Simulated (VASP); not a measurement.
```xyz
3
Lattice="5.0396 0.0000 0.0000 -2.5198 4.3644 0.0000 0.0000 0.0000 5.9296" Properties=species:S:1:pos:R:3 pbc="T T T"
S     -2.5198     4.3644     0.0000
Rb     0.0000     2.9096     1.3530
Rb     2.5198     1.4548     4.5766
```

All values below come from PBEsol GGA, VASP's PBE PAW potentials (set 64) (plane waves; VASP). Settings: 480 eV cut-off, 6×6×4 Γ-centred mesh, Gaussian smearing of 0.050 eV, potentials S Rb_sv.

Energy and stress use the plane-wave basis of the starting cell.

Question: The ions, cell shape and volume at an external pressure of 30.0 GPa are relaxed. Which structure does the run end with?

Answer: 
```xyz
3
Lattice="4.5872 0.0000 0.0000 -2.2936 3.9727 0.0000 0.0000 0.0000 3.2156" Properties=species:S:1:pos:R:3 pbc="T T T"
S     -2.2936     3.9727     0.0000
Rb     0.0000     2.6484     1.1408
Rb     2.2936     1.3242     2.0748
```
Space group P-3m1 (164), at a tolerance of 0.03 Å.

Question: How do energy and volume change from the first to the last step?

Answer: The energy (σ→0) changes by +875.3 meV/atom and the volume by -55.1 %, in 24 ionic steps.

```csv
step,E(σ→0) (eV),max force (eV/Å),pressure (GPa),volume (Å³)
1,-9.1147,0.017,-0.06,130.42
2,30.2653,17.971,406.68,29.10
3,-7.6407,1.936,15.56,85.87
4,-6.7202,2.672,23.32,78.19
5,-5.8785,3.268,30.38,73.14
6,-6.3396,2.389,30.06,68.08
7,-4.2086,0.156,54.39,49.70
8,-5.6333,0.704,41.49,55.68
9,-5.2322,0.364,45.65,53.41
10,-7.2871,0.025,11.87,68.26
11,-6.3868,0.153,29.66,58.19
12,-6.3163,0.166,30.72,57.80
13,-6.2995,0.169,30.97,57.71
14,-6.4538,0.164,30.00,58.46
15,-6.5034,0.161,29.68,58.72
16,-6.4551,0.129,30.41,58.45
17,-6.4230,0.108,30.89,58.27
18,-6.4349,0.094,30.75,58.33
19,-6.4695,0.054,30.34,58.50
20,-6.5346,0.021,29.55,58.85
21,-6.5119,0.005,29.83,58.72
22,-6.5018,0.002,29.92,58.67
23,-6.4819,0.005,30.11,58.56
24,-6.4890,0.006,29.98,58.60
```

The structure was generated: Rb2S was put into the CdI2 type (P-3m1), which need not be its known phase. This run relaxes it under an external pressure of 30 GPa. Symmetry was kept, so distortions that lower it aren't found. The k-mesh is coarse (spacing up to 0.49 per Å, 2π included), so the numbers may not be converged in it.
